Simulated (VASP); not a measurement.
Calculation: HSE06 screened hybrid, VASP's PBE PAW potentials (set 64) (plane waves; VASP 6.6.1).

VASP ran on this input.

POSCAR:
```
Ga37N36
21.1125680
  0.2305886187  -0.3993911976   0.0000000000
  0.2305886187   0.3993911976   0.0000000000
  0.0000000000   0.0000000000   0.4999999991
Ga N
37 36
direct
  0.2206229333   0.1080530511   0.2448201250
  0.1089035752   0.2209929819   0.0006464292
  0.2156559627   0.0975695753   0.7609585114
  0.1071754649   0.2200541159   0.4880779832
  0.2207457923   0.4457436287   0.2449150299
  0.1089610942   0.5576361373   0.0014529728
  0.2158444281   0.4508637753   0.7611652451
  0.1100367742   0.5561049799   0.4988338016
  0.2219105510   0.7775212621   0.2509680288
  0.1088537174   0.8842793352   0.0014862543
  0.2227898628   0.7777878664   0.7491710243
  0.1099413946   0.8868279314   0.4987420628
  0.5564558016   0.1100910102   0.2477778081
  0.4454730917   0.2208515406   0.0009072063
  0.5606173298   0.1056160704   0.7523685382
  0.4461309918   0.2195467649   0.4876284740
  0.5581754548   0.4457325685   0.2449216308
  0.4455828197   0.5577952473   0.0008323540
  0.5680006514   0.4504106049   0.7613621463
  0.4460586976   0.5595798169   0.4879544347
  0.5563842257   0.7794980109   0.2478997268
  0.4438969014   0.8885540210   0.0004624382
  0.5606216927   0.7877332615   0.7523452577
  0.4446717448   0.8889073310   0.4995098478
  0.8873142144   0.1102893245   0.2479653148
  0.7780452969   0.2226283518   0.0005196964
  0.8790419456   0.1058716606   0.7524341025
  0.7776165917   0.2218251195   0.4995432389
  0.8889199237   0.4446700574   0.2510644660
  0.7821759056   0.5576295365   0.0015619039
  0.8882472241   0.4433469323   0.7492667061
  0.7787614322   0.5559783241   0.4989863194
  0.8888855645   0.7775577012   0.2510110584
  0.7780486521   0.8885645209   0.0005273502
  0.8882574521   0.7776950552   0.7492384796
  0.7775965176   0.8889310588   0.4995166547
  0.3336658788   0.3331291941   0.6275742825
  0.2173674709   0.1015882374   0.4299665900
  0.1100664134   0.2216316766   0.1877741763
  0.2209303617   0.1083993207   0.9448230939
  0.0941902998   0.2133932761   0.6896668529
  0.2174819767   0.4488153468   0.4300660086
  0.1093324944   0.5571438578   0.1872329541
  0.2210289295   0.4456017116   0.9449307396
  0.1094808227   0.5565274704   0.6878310392
  0.2224438411   0.7777229623   0.4386689105
  0.1092430848   0.8852616561   0.1872419161
  0.2227575528   0.7779111919   0.9367612049
  0.1093605741   0.8855911351   0.6877000390
  0.5574428833   0.1090779932   0.4347852568
  0.4448920728   0.2215181577   0.1880138292
  0.5565117280   0.1100723134   0.9399300385
  0.4525326867   0.2124661271   0.6890438343
  0.5640749742   0.4486587427   0.4301215701
  0.4449214477   0.5566144102   0.1879107093
  0.5580099621   0.4455222939   0.9452193529
  0.4527011540   0.5729491001   0.6892010848
  0.5573318331   0.7813722665   0.4349269431
  0.4429978857   0.8881274035   0.1874968004
  0.5565276565   0.7796583736   0.9399159189
  0.4440579431   0.8884346126   0.6875188676
  0.8853791570   0.1092905238   0.4350496614
  0.7785098576   0.2235368291   0.1875766305
  0.8869954603   0.1100833592   0.9399406756
  0.7779484065   0.2221850910   0.6875484153
  0.8884242382   0.4440435213   0.4387387020
  0.7810859124   0.5571834593   0.1872972471
  0.8886132906   0.4437749432   0.9368569920
  0.7799460446   0.5563993065   0.6879379204
  0.8884023662   0.7775634988   0.4386765211
  0.7784561189   0.8882449317   0.1875915942
  0.8885909138   0.7779366999   0.9368333555
  0.7779476320   0.8885694738   0.6874606495
```

File KPOINTS:
```
Automatic mesh
0
gamma
  1 1 1
0 0 0
```

**INCAR**
```
# general
SYSTEM    =  Ga37N36
PREC      =  Normal
ENCUT     =  400
LREAL     =  Auto
LASPH     =  .TRUE.
ISYM      =  0
NELECT    =  293.0

# electronic loop
EDIFF     =  1E-5
NELM      =  50
NELMIN    =  4
ALGO      =  Normal
LMAXMIX   =  4

# smearing
ISMEAR    =  0
SIGMA     =  0.05

# functional
GGA       =  PE
LHFCALC   =  .TRUE.
AEXX      =  0.25
HFSCREEN  =  0.2
PRECFOCK  =  Fast

# spin
ISPIN     =  2
MAGMOM    =  73*0.0137
NUPDOWN   =  1

# ions
ISIF      =  0

# output
LWAVE     =  .FALSE.
LCHARG    =  .FALSE.
LORBIT    =  10
```

POTCAR, in this order: Ga N (PBE.64 set). Program: vasp_gam. Read from the step before: WAVECAR.

The resulting files:

**OSZICAR**
```
       N       E                     dE             d eps       ncg     rms          rms(c)
DAV:   1    -0.513227966021E+03   -0.51323E+03   -0.22908E+01   762   0.124E+01    0.957E+00
DAV:   2    -0.513404210048E+03   -0.17624E+00   -0.82711E-01   861   0.156E+00    0.660E+00
DAV:   3    -0.513356973171E+03    0.47237E-01   -0.26795E-02   876   0.391E-01    0.383E+00
DAV:   4    -0.513335661467E+03    0.21312E-01   -0.15985E-02   858   0.233E-01    0.217E+00
DAV:   5    -0.513329256314E+03    0.64052E-02   -0.44174E-03   849   0.120E-01    0.120E+00
DAV:   6    -0.513326959786E+03    0.22965E-02   -0.10589E-03   849   0.701E-02    0.667E-01
DAV:   7    -0.513326194204E+03    0.76558E-03   -0.40478E-04   834   0.461E-02    0.369E-01
DAV:   8    -0.513325948502E+03    0.24570E-03   -0.12498E-04   858   0.257E-02    0.205E-01
DAV:   9    -0.513325871728E+03    0.76774E-04   -0.43080E-05   672   0.145E-02    0.113E-01
DAV:  10    -0.513325850487E+03    0.21240E-04   -0.15677E-05   471   0.884E-03    0.617E-02
DAV:  11    -0.513325846144E+03    0.43431E-05   -0.62503E-06   501   0.466E-03
   1 F= -.51332585E+03 E0= -.51332585E+03  d E =-.128020E-12  mag=     1.0000
```

File OUTCAR:
```
------------------------ aborting loop because EDIFF is reached ----------------------------------------
  volume of cell :      866.68
      direct lattice vectors                 reciprocal lattice vectors
     4.868317892 -8.432173817  0.000000000     0.102704879 -0.059296690  0.000000000
     4.868317892  8.432173817  0.000000000     0.102704879  0.059296690  0.000000000
     0.000000000  0.000000000 10.556283981     0.000000000  0.000000000  0.094730305
  FREE ENERGIE OF THE ION-ELECTRON SYSTEM (eV)
  ---------------------------------------------------
  free  energy   TOTEN  =      -513.3258461441 eV

  energy  without entropy=     -513.3258461441  energy(sigma->0) =     -513.32584614

  exchange ACFDT corr.  =         0.00000000  see jH, gK, PRB 81, 115126

 total charge

# of ion       s       p       d       tot
------------------------------------------
    1        1.032   1.427   0.399   2.858
    2        1.034   1.404   0.389   2.826
    3        1.048   1.360   0.353   2.760
    4        1.016   1.357   0.379   2.753
    5        1.031   1.426   0.399   2.857
    6        1.037   1.429   0.397   2.862
    7        1.048   1.359   0.352   2.760
    8        1.036   1.428   0.398   2.862
    9        1.033   1.412   0.390   2.834
   10        1.037   1.429   0.397   2.863
   11        1.033   1.419   0.393   2.845
   12        1.036   1.429   0.398   2.863
   13        1.034   1.418   0.392   2.844
   14        1.034   1.403   0.388   2.826
   15        1.053   1.488   0.416   2.957
   16        1.016   1.358   0.379   2.753
   17        1.031   1.426   0.399   2.856
   18        1.034   1.404   0.389   2.826
   19        1.049   1.356   0.350   2.755
   20        1.016   1.359   0.380   2.755
   21        1.034   1.417   0.392   2.843
   22        1.034   1.423   0.395   2.852
   23        1.054   1.489   0.417   2.959
   24        1.033   1.401   0.386   2.819
   25        1.034   1.416   0.392   2.842
   26        1.034   1.422   0.395   2.851
   27        1.053   1.487   0.416   2.956
   28        1.033   1.401   0.386   2.819
   29        1.033   1.412   0.389   2.834
   30        1.037   1.429   0.397   2.863
   31        1.033   1.419   0.393   2.845
   32        1.036   1.428   0.397   2.862
   33        1.033   1.412   0.390   2.835
   34        1.034   1.422   0.395   2.850
   35        1.033   1.420   0.393   2.846
   36        1.033   1.401   0.386   2.819
   37        1.445   1.394   0.304   3.143
   38        1.253   2.440   0.000   3.693
   39        1.246   2.452   0.000   3.699
   40        1.249   2.454   0.000   3.703
   41        1.281   2.378   0.000   3.659
   42        1.253   2.440   0.000   3.693
   43        1.244   2.462   0.000   3.706
   44        1.250   2.455   0.000   3.704
   45        1.248   2.456   0.000   3.703
   46        1.246   2.454   0.000   3.700
   47        1.244   2.462   0.000   3.706
   48        1.248   2.451   0.000   3.698
   49        1.248   2.456   0.000   3.703
   50        1.249   2.457   0.000   3.706
   51        1.246   2.452   0.000   3.699
   52        1.247   2.454   0.000   3.701
   53        1.283   2.376   0.000   3.659
   54        1.253   2.440   0.000   3.692
   55        1.246   2.452   0.000   3.699
   56        1.250   2.454   0.000   3.704
   57        1.283   2.377   0.000   3.659
   58        1.249   2.457   0.000   3.705
   59        1.246   2.455   0.000   3.701
   60        1.247   2.454   0.000   3.701
   61        1.246   2.459   0.000   3.705
   62        1.249   2.456   0.000   3.705
   63        1.245   2.455   0.000   3.701
   64        1.247   2.454   0.000   3.701
   65        1.246   2.459   0.000   3.705
   66        1.246   2.454   0.000   3.700
   67        1.244   2.462   0.000   3.706
   68        1.248   2.451   0.000   3.698
   69        1.248   2.455   0.000   3.703
   70        1.246   2.454   0.000   3.700
   71        1.245   2.455   0.000   3.701
   72        1.248   2.451   0.000   3.698
   73        1.246   2.459   0.000   3.705
--------------------------------------------------
tot         83.720 140.397  14.359 238.476

 magnetization (x)

# of ion       s       p       d       tot
------------------------------------------
    1        0.001  -0.000  -0.000   0.001
    2        0.003   0.000  -0.000   0.003
    3        0.008   0.013   0.008   0.029
    4        0.001   0.003   0.005   0.010
    5        0.001  -0.000  -0.000   0.001
    6        0.000   0.002   0.000   0.003
    7        0.008   0.014   0.008   0.029
    8        0.007   0.002   0.000   0.009
    9       -0.000  -0.000   0.000  -0.000
   10        0.000   0.002   0.000   0.003
   11       -0.000   0.001  -0.000   0.000
   12        0.007   0.002   0.000   0.009
...
```
(Selected blocks of OUTCAR.)

The cell is charged, with a uniform compensating background. The supercell is sampled at Γ alone, which is coarse: total energies, pressure and levels can be off, energies of defects by several tenths of an eV.

The cell is a supercell with a defect, built from GaN (wurtzite): Ga_i, charge -2. The cell's shape comes from a PBE relaxation.
